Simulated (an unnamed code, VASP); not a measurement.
# Zr2S2N (Zr2NS2 MXene monolayer): VASP beside the unnamed code

One calculation is typed for both programs; each brings its own data sets. How far apart do they land? The cell is taken from a series of runs on this material, whose earlier steps may have relaxed, scaled, displaced or heated it; both programs get it as it stands.

Method: plane waves, with VASP 6.6.1 beside it; PBE with D3(BJ), in the unnamed code.

## (1) The structure

The cell holds 5 atoms: 2 S, 2 Zr and 1 N. Cell: a = 3.409 Å, b = 3.409 Å, c = 23.724 Å, α = 90.0°, β = 90.0°, γ = 120.0°. Vacuum lies along c.

As a file:

```cif
data_structure
_symmetry_space_group_name_H-M 'P 1'
_symmetry_Int_Tables_number 1
_cell_length_a 3.4092
_cell_length_b 3.4092
_cell_length_c 23.7242
_cell_angle_alpha 90.000
_cell_angle_beta 90.000
_cell_angle_gamma 120.000
_cell_volume 238.80
loop_
_atom_site_label
_atom_site_type_symbol
_atom_site_fract_x
_atom_site_fract_y
_atom_site_fract_z
_atom_site_occupancy
S1 S 0.33333 0.66667 0.37936 1
S2 S 0.66667 0.33333 0.62064 1
Zr3 Zr 0.66667 0.33333 0.44577 1
Zr4 Zr 0.33333 0.66667 0.55423 1
N5 N 0.00000 0.00000 0.50000 1
```

## (2) VASP: single point, PBE with D3(BJ)

With cell and atoms fixed, the geometry can't cause a difference; cores, projectors, grids and the points listed under the comparison can.

Lines of VASP's logs that name or quote its potential files are left out.

Input file INCAR:

```
SYSTEM = Zr2S2N
PREC = Accurate
ENCUT = 520
EDIFF = 1E-06
NELM = 120
ISMEAR = -1
SIGMA = 0.02585
LREAL = .FALSE.
ALGO = Normal
GGA = PE
IVDW = 12
NBANDS = 26
LASPH = .TRUE.
LORBIT = 11
LWAVE = .FALSE.
LCHARG = .FALSE.
ISIF = 2
LDIPOL = .TRUE.
IDIPOL = 3
DIPOL = 0.5 0.5 0.5
LVHAR = .TRUE.
GGA_COMPAT = .FALSE.
NELMDL = -8
KPAR = 2
```

Input file POSCAR:

```
Zr2S2N
1.0
    3.4092282109      0.0000000000      0.0000000000
   -1.7046141054      2.9524782379      0.0000000000
    0.0000000000      0.0000000000     23.7241583098
S Zr N
2 2 1
Direct
    0.3333333333      0.6666666667      0.3793601392
    0.6666666667      0.3333333333      0.6206398608
    0.6666666667      0.3333333333      0.4457704895
    0.3333333333      0.6666666667      0.5542295105
    0.0000000000      0.0000000000      0.5000000000
```

Input file KPOINTS:

```
Automatic mesh
0
Gamma
18 18 1
0 0 0
```

PAW data sets: S, Zr_sv and N (PBE family, release 64).

Launch:

```console
$ mpirun -np 2 vasp_std
```

Numbers of over 12 decimals in the logs are rounded to 6 here.

The log of the run:

```text
[banner, memory and clock lines left out]
running    2 mpi-ranks, on    1 nodes
 distrk:  each k-point on    1 cores,    2 groups
 distr:  one band on    1 cores,    1 groups

 POSCAR found type information on POSCAR S ZrN
 POSCAR found :  3 types and       5 ions
 LDA part: xc-table for (Slater+PW92), standard interpolation
 POSCAR, INCAR and KPOINTS ok, starting setup
 FFT: planning ... GRIDC
 FFT: planning ... GRID_SOFT
 FFT: planning ... GRID
 WAVECAR not read
 entering main loop
       N       E                     dE             d eps       ncg     rms          rms(c)
DAV:   1     0.401158219419E+03    0.40116E+03   -0.19443E+04  2164   0.131E+03
DAV:   2    -0.129403151435E+01   -0.40245E+03   -0.39496E+03  2412   0.351E+02
DAV:   3    -0.437828771940E+02   -0.42489E+02   -0.42028E+02  3018   0.101E+02
DAV:   4    -0.464617642248E+02   -0.26789E+01   -0.26727E+01  2998   0.237E+01
DAV:   5    -0.466168286147E+02   -0.15506E+00   -0.15505E+00  2790   0.433E+00
DAV:   6    -0.466198634828E+02   -0.30349E-02   -0.30347E-02  2896   0.750E-01
DAV:   7    -0.466199634653E+02   -0.99983E-04   -0.99981E-04  2784   0.117E-01
DAV:   8    -0.466199660375E+02   -0.25721E-05   -0.25721E-05  2992   0.212E-02    0.266E+01
DAV:   9    -0.416371248542E+02    0.49828E+01   -0.27601E+01  2332   0.265E+01    0.126E+01
DAV:  10    -0.414627494863E+02    0.17438E+00   -0.34293E+00  2924   0.892E+00    0.593E+00
DAV:  11    -0.414189040629E+02    0.43845E-01   -0.46952E-01  2516   0.397E+00    0.883E-01
DAV:  12    -0.414188999613E+02    0.41016E-05   -0.86737E-02  2888   0.157E+00    0.933E-01
DAV:  13    -0.414166165966E+02    0.22834E-02   -0.63376E-03  2830   0.500E-01    0.455E-01
DAV:  14    -0.414153148599E+02    0.13017E-02   -0.30142E-03  2746   0.317E-01    0.113E-01
[...]
DAV:  19    -0.414155346066E+02   -0.11607E-03   -0.12178E-05  2240   0.204E-02    0.629E-03
DAV:  20    -0.414155960409E+02   -0.61434E-04   -0.20821E-06  1812   0.966E-03    0.345E-03
DAV:  21    -0.414156272399E+02   -0.31199E-04   -0.13568E-06  1718   0.569E-03    0.289E-03
DAV:  22    -0.414156406244E+02   -0.13384E-04   -0.72005E-07  1620   0.322E-03    0.107E-03
DAV:  23    -0.414156468360E+02   -0.62116E-05   -0.27400E-07  1400   0.190E-03    0.601E-04
DAV:  24    -0.414156510832E+02   -0.42472E-05   -0.18078E-07  1400   0.135E-03    0.346E-04
DAV:  25    -0.414156547904E+02   -0.37072E-05   -0.20858E-07  1444   0.103E-03    0.372E-04
DAV:  26    -0.414156556481E+02   -0.85764E-06   -0.16835E-08  1158   0.482E-04
   1 F= -.42994341E+02 E0= -.42991657E+02  d E =-.536717E-02
```

Hardware: 2 MPI ranks of AMD EPYC 9R45 (Zen 5), shared host.

OUTCAR, selected parts (step 2):

```text
ion  position               nearest neighbor table
   1  0.333  0.667  0.379-   3 2.52   3 2.52   3 2.52
   2  0.667  0.333  0.621-   4 2.52   4 2.52   4 2.52
   3  0.667  0.333  0.446-   5 2.35   5 2.35   5 2.35   1 2.52   1 2.52   1 2.52   4 3.24   4 3.24
                             4 3.24
   4  0.333  0.667  0.554-   5 2.35   5 2.35   5 2.35   2 2.52   2 2.52   2 2.52   3 3.24   3 3.24
                             3 3.24
   5  0.000  0.000  0.500-   3 2.35   4 2.35   4 2.35   3 2.35   3 2.35   4 2.35

  LATTYP: Found a hexagonal cell.
 ALAT       =     3.4092282109
 C/A-ratio  =     6.9588061702

 Subroutine GETGRP returns: Found 12 space group operations
 (whereof 12 operations were pure point group operations)

The static configuration has the point symmetry D_3d.

 Found     37 irreducible k-points:

   k-points           NKPTS =     37   k-points in BZ     NKDIM =     37   number of bands    NBANDS=     26

   dimension x,y,z NGX =    28 NGY =   28 NGZ =  180
   dimension x,y,z NGXF=    56 NGYF=   56 NGZF=  360

   ENCUT  =  520.0 eV  38.22 Ry    6.18 a.u.   6.34  6.34 44.11*2*pi/ulx,y,z

   NELECT =      41.0000    total number of electrons

 k-points in reciprocal lattice and weights: Automatic mesh
   0.00000000  0.00000000  0.00000000       0.003
   0.05555556  0.00000000  0.00000000       0.019
   0.11111111  0.00000000  0.00000000       0.019
   0.16666667  0.00000000  0.00000000       0.019
   0.22222222 -0.00000000  0.00000000       0.019
   0.27777778  0.00000000  0.00000000       0.019
   0.33333333 -0.00000000  0.00000000       0.019
   0.38888889  0.00000000  0.00000000       0.019
   0.44444444 -0.00000000  0.00000000       0.019
[...]
0.33333333  0.27777778  0.00000000       0.037
   0.33333333  0.33333333  0.00000000       0.006

 dipolmoment           0.000000      0.000000      0.000000 electrons x Angstroem

 average (electrostatic) potential at core
       1 -91.9047       2 -91.9047       3 -84.9725       4 -84.9725       5 -70.1765

 E-fermi :  -0.9480

 k-point     1 :       0.0000    0.0000    0.0000
  band No.  band energies     occupation
    ...
     16      -2.8323      2.00000
     17      -2.6909      2.00000
     18      -2.6909      2.00000
     19      -1.5657      2.00000
     20      -1.5657      2.00000
     21      -0.4382      0.00000
     22      -0.4382      0.00000
     23      -0.0185      0.00000
     24       0.9966      0.00000
     25       1.3855      0.00000
    ...

 k-point     2 :       0.0556    0.0000    0.0000
  band No.  band energies     occupation
    ...
     16      -3.2334      2.00000
     17      -2.6886      2.00000
     18      -2.3985      2.00000
     19      -1.8648      2.00000
     20      -1.7081      2.00000
     21      -0.4289      0.00000
     22      -0.2793      0.00000
     23       0.0352      0.00000
     24       1.0937      0.00000
     25       1.3512      0.00000
    ...

 k-point     3 :       0.1111    0.0000    0.0000
  band No.  band energies     occupation
    ...
     16      -3.7046      2.00000
     17      -2.6939      2.00000
     18      -2.4859      2.00000
     19      -2.2433      2.00000
     20      -1.9708      2.00000
     21      -0.6263      0.00001
     22       0.0294      0.00000
     23       0.2470      0.00000
     24       1.2010      0.00000
     25       1.4606      0.00000
    ...

 Edisp (eV)   -1.57868

  Total      -0.03878    -0.03878    -0.00295    -0.00000    -0.00000    -0.00000
  in kB      -0.26020    -0.26020    -0.01976    -0.00000    -0.00000    -0.00000
  external pressure =       -0.18 kB  Pullay stress =        0.00 kB

  energy-cutoff  :      520.00
  volume of cell :      238.80
      direct lattice vectors                 reciprocal lattice vectors
     3.409228211  0.000000000  0.000000000     0.293321520  0.169349258  0.000000000
    -1.704614105  2.952478238  0.000000000     0.000000000  0.338698517  0.000000000
     0.000000000  0.000000000 23.724158310     0.000000000  0.000000000  0.042151127

 POSITION                                       TOTAL-FORCE (eV/Angst)
 -----------------------------------------------------------------------------------
     -0.00000      1.96832      9.00000         0.000000      0.000000     -0.005209
      1.70461      0.98416     14.72416        -0.000000     -0.000000      0.005209
      1.70461      0.98416     10.57553        -0.000000     -0.000000     -0.008916
     -0.00000      1.96832     13.14863         0.000000      0.000000      0.008916
      0.00000      0.00000     11.86208        -0.000000      0.000000      0.000000
 -----------------------------------------------------------------------------------
    total drift:                                0.000000     -0.000000      0.000000

  FREE ENERGIE OF THE ION-ELECTRON SYSTEM (eV)
  ---------------------------------------------------
  free  energy   TOTEN  =       -42.9943405679 eV

  energy  without entropy=      -42.9889733988  energy(sigma->0) =      -42.99165698

 vacuum level on the upper side and lower side of the slab         4.832         4.832

 total charge
# of ion       s       p       d       tot
------------------------------------------
    1        1.353   2.407   0.000   3.760
    2        1.353   2.407   0.000   3.760
    3        2.172   6.026   1.581   9.779
    4        2.172   6.026   1.581   9.779
    5        1.248   2.414   0.000   3.662
--------------------------------------------------
tot          8.299  19.279   3.162  30.740

[... 3 further parts left out ...]
```

## (3) the unnamed code: single point, PBE with D3(BJ)

The unnamed code runs on its PAW soft_1 files.

The same cell, functional, mesh and smearing now go to the unnamed code, which takes its cutoff from its data sets.

Input file input.yaml:

```yaml
crystal:
  lattice:
    - [3.4092282109, 0.0, 0.0]
    - [-1.7046141054, 2.9524782379, 0.0]
    - [0.0, 0.0, 23.7241583098]
  atoms:
    - { symbol: S, position: [0.3333333333, 0.6666666667, 0.3793601392] }
    - { symbol: Zr, position: [0.6666666667, 0.3333333333, 0.4457704895] }
    - { symbol: "N", position: [0.0, 0.0, 0.5] }
    - { symbol: Zr, position: [0.3333333333, 0.6666666667, 0.5542295105] }
    - { symbol: S, position: [0.6666666667, 0.3333333333, 0.6206398608] }
kpoints:
  mp_grid: { grid: [18, 18, 1] }
  band_path:
    path: [[0, 0, 0], [0.5, 0, 0], [0.33333333, 0.33333333, 0], [0, 0, 0]]
    npoints: 16
hamiltonian:
  xc: pbe
  dispersion: d3bj
  pseudopotentials: { kind: paw, paw: { folder: soft_1 } }
scf:
  occupations: { method: fermi_dirac, width: 0.02585 }
  convergence: { dr2_threshold: 1.0e-10 }
efield:
  axis: 3
  dipole_correction: true
  ramp_position: 0.97
  ramp_width: 0.06
  amplitude: 0
output:
  dos: { projected: true, e_range: [-6, 5] }
  write_potential: true
  write_density: true
  volumetric_format: npy
  elf: true
```

Launch:

```console
$ dft run input.yaml --threads 2 --pin off --max-ram 3072MiB --backend cpu --events-out ev --progress --plain --runs-dir out
```

The log of the run:

```text
Engine: dft, aarch64-unknown-linux-gnu
Pseudopotentials: kind: paw
Pseudopotential: S, paw, valence charge 6, recommended cutoff 420 eV (normal), soft_1/S.paw
Pseudopotential: Zr, paw, valence charge 12, recommended cutoff 420 eV (normal), soft_1/Zr.paw
Pseudopotential: N, paw, valence charge 5, recommended cutoff 420 eV (normal), soft_1/N.paw
Functional definition: PBE
  parameter kappa = 0.804
  parameter beta = 0.066725
  exchange = pbe_x(kappa = kappa, mu = beta*pi^2/3)
  correlation = pbe_c(beta = beta)
Crystal: 5 atoms, lattice volume = 238.800 Å³
Basis set: ecut = 420 eV, 4687 PW (Γ)
Bands: 26, of which v1, the nominal top of the filled ones, is band 21 counted from 1 (20 counted from 0)
Symmetry: 6 space group operations
k-points: 37 of 324 (time reversal used)
Non-local potential: S, projectors of the file, l = 0: 2, l = 1: 2, l = 2: 1
Non-local potential: Zr, projectors of the file, l = 0: 3, l = 1: 2, l = 2: 2, l = 3: 1
Non-local potential: N, projectors of the file, l = 0: 2, l = 1: 2, l = 2: 1
PAW form: soft (Blöchl's): semilocal exchange-correlation on the pseudo side does not see the compensation charge
PAW one-centre angular grid: S, 110 points (default); XC on 64 Gauss nodes
PAW one-centre angular grid: Zr, 590 points (default); XC on 64 Gauss nodes
PAW one-centre angular grid: N, 110 points (default); XC on 64 Gauss nodes
Initial density: superposition of atomic densities (neutral atoms: chi_scale 0, normalization atom)
Initial wavefunctions: pseudopotential atomic-orbital guess
Functional: x = pbe(κ = 0.804, μ = 0.219515), c = pbe(β = 0.066725)
SCF iter   1: F=—  HF=-10567.919160 eV  |F-HF|=—  |Δ(HF+E_count)|=         —  Δρ=5.55e-2  dr2=1.10e1  ethr=3.10e-3  p=0.000 e·Å  D=8.18e-15 V/Å  ΔV_dip=-0.00 eV  dr2_dipole=3.39e-10  V_vac-E_F(+/−)=7.57/7.57 eV  ⟨swp⟩=9.5  Hψ=5905  notcnv=0
efield: sawtooth ramp at fractional position 0.9700 (set: `efield.ramp_position`, or a place that a band, a saddle search or an elastic batch's reference lends), width 0.0600; the density the first Hamiltonian is built on has a dipole p = 0.000 e·Å; the dipole correction subtracts the counter field D = 8.18e-15 V/Å, which shifts the + side's vacuum level by -0.00 eV against the − side's; the planar-averaged density in the ramp window peaks in size at 1.2e-6 e/Å³
preconditioner: auto → LDOS  [metal: Δε(μ)=0.046 eV  Ē_g=8.932 eV  σ=0.026 eV  W_gap=0.39  n_scr=14 (ndim 8)  ℏωp=12.0 eV  f_vac=0.606  D(μ)=1.34/eV (n_scr^D=6)  β→1.0]
SCF iter   2: F=—  HF=-10569.092760 eV  |F-HF|=—  |Δ(HF+E_count)|=    1.17e0  Δρ=8.06e-2  dr2=1.95e1  ethr=3.10e-3  p=-0.000 e·Å  D=-1.09e-5 V/Å  ΔV_dip=0.00 eV  dr2_dipole=1.46e-9  V_vac-E_F(+/−)=4.50/4.50 eV  ⟨swp⟩=5.1  Hψ=3015  notcnv=0  defer=36
SCF iter   3: F=—  HF=-10565.266048 eV  |F-HF|=—  |Δ(HF+E_count)|=    3.83e0  Δρ=1.46e-2  dr2=3.76e-1  ethr=3.10e-3  p=-0.000 e·Å  D=-6.93e-7 V/Å  ΔV_dip=0.00 eV  dr2_dipole=9.61e-10  V_vac-E_F(+/−)=5.75/5.75 eV  ⟨swp⟩=4.1  Hψ=2553  notcnv=0  defer=32
SCF iter   4: F=—  HF=-10565.189351 eV  |F-HF|=—  |Δ(HF+E_count)|=   7.67e-2  Δρ=2.83e-3  dr2=2.93e-2  ethr=9.17e-4  p=-0.000 e·Å  D=-8.23e-7 V/Å  ΔV_dip=0.00 eV  dr2_dipole=1.07e-10  V_vac-E_F(+/−)=5.90/5.90 eV  ⟨swp⟩=2.4  Hψ=1727  notcnv=0  defer=33
SCF iter   5: F=—  HF=-10565.184289 eV  |F-HF|=—  |Δ(HF+E_count)|=   5.06e-3  Δρ=5.90e-4  dr2=1.07e-3  ethr=7.14e-5  p=0.000 e·Å  D=8.89e-7 V/Å  ΔV_dip=-0.00 eV  dr2_dipole=1.80e-10  V_vac-E_F(+/−)=5.80/5.80 eV  ⟨swp⟩=3.7  Hψ=2148  notcnv=0  defer=33
SCF iter   6: F=—  HF=-10565.184355 eV  |F-HF|=—  |Δ(HF+E_count)|=   6.52e-5  Δρ=2.02e-4  dr2=9.18e-5  ethr=2.60e-6  p=0.000 e·Å  D=3.08e-7 V/Å  ΔV_dip=-0.00 eV  dr2_dipole=4.66e-11  V_vac-E_F(+/−)=5.80/5.80 eV  ⟨swp⟩=2.3  Hψ=1669  notcnv=0  defer=33
SCF iter   7: F=—  HF=-10565.184436 eV  |F-HF|=—  |Δ(HF+E_count)|=   8.12e-5  Δρ=4.65e-5  dr2=4.98e-6  ethr=2.24e-7  p=0.000 e·Å  D=2.98e-7 V/Å  ΔV_dip=-0.00 eV  dr2_dipole=1.57e-11  V_vac-E_F(+/−)=5.79/5.79 eV  ⟨swp⟩=2.3  Hψ=1572  notcnv=0  defer=33
SCF iter   8: F=—  HF=-10565.184437 eV  |F-HF|=—  |Δ(HF+E_count)|=   1.20e-6  Δρ=1.14e-5  dr2=1.48e-7  ethr=1.21e-8  p=0.000 e·Å  D=1.52e-7 V/Å  ΔV_dip=-0.00 eV  dr2_dipole=4.51e-12  V_vac-E_F(+/−)=5.79/5.79 eV  ⟨swp⟩=2.2  Hψ=1613  notcnv=0  defer=33
SCF iter   9: F=—  HF=-10565.184354 eV  |F-HF|=—  |Δ(HF+E_count)|=   8.31e-5  Δρ=2.91e-6  dr2=1.92e-8  ethr=3.61e-10  p=0.000 e·Å  D=1.20e-7 V/Å  ΔV_dip=-0.00 eV  dr2_dipole=1.99e-12  V_vac-E_F(+/−)=5.79/5.79 eV  ⟨swp⟩=3.3  Hψ=2128  notcnv=0  defer=33
SCF iter  10: F=—  HF=-10565.184354 eV  |F-HF|=—  |Δ(HF+E_count)|=   3.55e-8  Δρ=7.76e-7  dr2=8.88e-10  ethr=4.68e-11  p=0.000 e·Å  D=6.66e-8 V/Å  ΔV_dip=-0.00 eV  dr2_dipole=7.10e-13  V_vac-E_F(+/−)=5.79/5.79 eV  ⟨swp⟩=2.4  Hψ=1609  notcnv=0  defer=33
SCF iter  11: F=-10565.184354 eV  HF=-10565.184354 eV  |F-HF|=1.15e-10  |Δ(HF+E_count)|=   4.89e-9  Δρ=1.11e-7  dr2=1.71e-11  ethr=1.00e-12  p=0.000 e·Å  D=2.62e-8 V/Å  ΔV_dip=-0.00 eV  dr2_dipole=6.18e-14  V_vac-E_F(+/−)=5.79/5.79 eV  ⟨swp⟩=12.9  Hψ=4145  notcnv=0
SCF 1 converged in 11 iterations: F = -10565.184354 eV  dr2 = 1.71e-11
  greatest PAW one-centre occupation: 0.997 electrons in one spin orbital (limit 2), on the Zr atom at site 1 (counted from 0), in its partial waves of l = 0
NSCF: frozen V_eff on 49 k-points
efield: sawtooth ramp at fractional position 0.9700 (kept from the solve that this one continues, or follows in the run), width 0.0600; the density the first Hamiltonian is built on has a dipole p = 0.000 e·Å; the dipole correction subtracts the counter field D = 2.62e-8 V/Å, which shifts the + side's vacuum level by -0.00 eV against the − side's; the planar-averaged density in the ramp window peaks in size at 1.4e-6 e/Å³
WARN: The output density's exchange-correlation potential varies sharply where the density is thin. Do not read a vacuum level from v_tot or v_xc, or from such a field of the output density. On a cell that repeats whose density bears no net charge and no dipole along the vacuum's axis use v_es (v_loc + v_h of the components); under efield.dipole_correction with no amplitude use v_es + v_field, which holds any externa [...]
SCF converged after 11 iterations
Free energy (F): -10565.184354 eV
Harris-Foulkes:  -10565.184354 eV  (|F-HF|=1.15e-10)
Internal energy: -10565.178980 eV  (E = F + TS)
E sigma→0 (E₀):  -10565.181667 eV
Entropy (-TS):   -0.005374 eV (-1.075 meV/atom)
Fermi energy:    0.305688 eV
Dipole field:    D = -0.000000 V/Å  (p = -0.000000 e·Å, saw-weighted, corrected)
Work function:   Φ+ = 5.7939 eV   Φ− = 5.7939 eV
Levels:          The Fermi level and band energies are counted from a zero that moves with the ramp; work functions are not
--- Per-component energies (eV) ---
  E_band       = -650.225126
  E_kinetic    = 974.483277
  E_local      = -32722.493001  (includes V_loc(G=0)·N_el)
  E_nonlocal   = 250.617602
  E_hartree    = 15842.259386
  E_xc         = -549.786404
  E_vxc        = -610.443019  (∫ρ·V_xc dr)
  E_paw        = -7271.779697  (= ΣΔE_a)
  E_vpaw       = -226.909380  (= ΣTr[D̂ρ^β])
  E_aug_tail   = 0.000782  (compensation charges beyond the density's cutoff)
  E_efield     = 0.000000  (sawtooth field / dipole correction)
  E_vefield    = 0.000000  (∫n·V_field dr)
  E_ewald      = 12913.097948
  E_disp       = -1.578873  (pairwise vdW)
  E_smearing   = -0.005374  (= −TS)
  E_closure    = 0.000000  (closes the sum)
  Σ components = -10565.184354   (vs F -10565.184354, Δ=0.00e0)
--- Band table (eV; the first three rows and the last of 37) ---
  k-point 0: bands = [... 17 lower, -1.4404, -0.3122, -0.3122, 0.8117, 0.8117, 1.2352, 2.2499, 2.6330, ... 1 higher]
  k-point 1: bands = [... 17 lower, -1.1442, -0.6117, -0.4551, 0.8219, 0.9710, 1.2882, 2.3463, 2.5993, ... 1 higher]
  k-point 2: bands = [... 17 lower, -1.2328, -0.9863, -0.7184, 0.6257, 1.2801, 1.4989, 2.4513, 2.7108, ... 1 higher]
  k-point 36: bands = [... 17 lower, -2.5790, -2.3623, -2.3623, 1.7257, 1.7257, 2.1925, 3.7511, 3.7511, ... 1 higher]
```

The job ended after 40 s (2 threads of Arm Neoverse N1, shared host; peak memory 0.57 GiB).

## (4) Differences

Known differences besides the potentials themselves: the cutoff is 420 eV in the unnamed code and 520 eV in VASP. Total energies have different zeros and are not compared.

Compared:

| quantity | unnamed code | VASP | difference |
| --- | --- | --- | --- |
| work function, lower of the two faces (eV) | 5.79 | 5.78 | +0.01 |
| work function, higher of the two faces (eV) | 5.79 | 5.78 | +0.01 |

Where the cell holds vacuum, a pressure given here is an average over it and none of the material.

## (5) Results

* difference in work function, higher of the two faces (single point, PBE with D3(BJ)): 0.014 eV

What this shows: The difference in work function, higher of the two faces is 0.014 eV (single point, PBE with D3(BJ)). Such differences can come from data sets, numerical settings and the points named under the comparisons, not from the functional's error against experiment.

[Lines on the potential files, build, host, timing and source positions are cut from VASP's logs without a mark.]

[Logs are printed without paths, hosts, clocks, repeated set-up lines and the standing remarks that a program may print on its own settings, such as how far it seeks lower states.]

[Hosts, paths, dates, database ids (printed as entryN), source tags and the programs' standing remarks are cut or masked in the printed files.]

[VASP runs that did not converge can be left out without a line of their own.]
